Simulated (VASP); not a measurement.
VASP runs on LaCo$_{5}$ (space group P6/mmm) share one base input (LDA (Ceperley-Alder, Perdew-Zunger), plane waves, VASP's LDA PAW potentials (set 64)) and change the settings named in each case.

File POSCAR:
```
LaCo5
1
    5.0226800000     0.0000000000     0.0000000000
   -2.5113400000     4.3497680000     0.0000000000
    0.0000000000     0.0000000000     3.9603900000
La Co
1 5
Direct
  0.0000000000   0.0000000000   0.0000000000
  0.3333330000   0.6666670000   0.0000000000
  0.6666670000   0.3333330000   0.0000000000
  0.5000000000   0.0000000000   0.5000000000
  0.5000000000   0.5000000000   0.5000000000
  0.0000000000   0.5000000000   0.5000000000
```

File KPOINTS:
```
Automatic mesh
0
Gamma
5 5 6
0 0 0
```

INCAR:
```
ALGO  =  Normal   ! blocked Davidson
SIGMA  =  0.05   ! width (eV)
SYSTEM  =  LaCo5
LREAL  =  .FALSE.   ! projection in real space or not
ISMEAR  =  -1   ! Fermi-Dirac
LMAXMIX  =  6   ! l cut-off of mixed one-centre charges
NELM  =  100   ! most electronic steps
LORBIT  =  11
ENCUT  =  300
LCHARG  =  .FALSE.
ISIF  =  2   ! forces and stress, cell fixed
ISPIN  =  2
LASPH  =  .TRUE.   ! aspherical one-centre terms
EDIFF  =  1E-6
LWAVE  =  .FALSE.
PREC  =  Accurate
```

POTCAR, in this order: La Co (LDA.64 set). Program: vasp_std. The INCAR's MAGMOM line is left out here: it starts the cell ferromagnetic, with 3 μB on each Co and 0 on La. The spin-orbit run starts from the same moments, written as vectors along z.

```json
[
 {"change": "base run", "E(σ→0) (eV/atom)": "-7.6592", "pressure (GPa)": "-12.18", "−TS (eV)": "-0.0885"},
 {"change": "GGA = PS, POTCAR La Co (PBE.64 set)", "E(σ→0) (eV/atom)": "-7.3247", "pressure (GPa)": "-6.81", "−TS (eV)": "-0.0819"},
 {"change": "GGA_COMPAT = .FALSE., ISPIN removed, ISYM = 0, LNONCOLLINEAR = .TRUE., LSORBIT = .TRUE., same starting moments as vectors along z, program vasp_ncl", "E(σ→0) (eV/atom)": "-7.7202", "pressure (GPa)": "[?]", "−TS (eV)": "[?]"},
 {"change": "KPOINTS 4×4×5 Γ-centred mesh", "E(σ→0) (eV/atom)": "-7.6591", "pressure (GPa)": "-12.23", "−TS (eV)": "-0.0964"}
]
```

### Question
Some entries are withheld; supply them.

### Answer

- GGA_COMPAT = .FALSE., ISPIN removed, ISYM = 0, LNONCOLLINEAR = .TRUE., LSORBIT = .TRUE., same starting moments as vectors along z, program vasp_ncl, pressure (GPa): -12.14
- GGA_COMPAT = .FALSE., ISPIN removed, ISYM = 0, LNONCOLLINEAR = .TRUE., LSORBIT = .TRUE., same starting moments as vectors along z, program vasp_ncl, −TS (eV): -0.0886

Energies of different potentials or functionals have different zeros.  The run has a spin-polarised start. At 300 eV the pressure can carry a Pulay error.

Left out are runs that ran out of time, are held back, or changed the cell or the kind of run, fixed moments of cells without a moment, rows past the twelfth, gaps on odd meshes, pressures of charged cells and columns that move by less than the noise.

The structure comes from a computed database's LaCo5 entry (P6/mmm); how it stands against other phases isn't given here. The cell was not relaxed at this level.
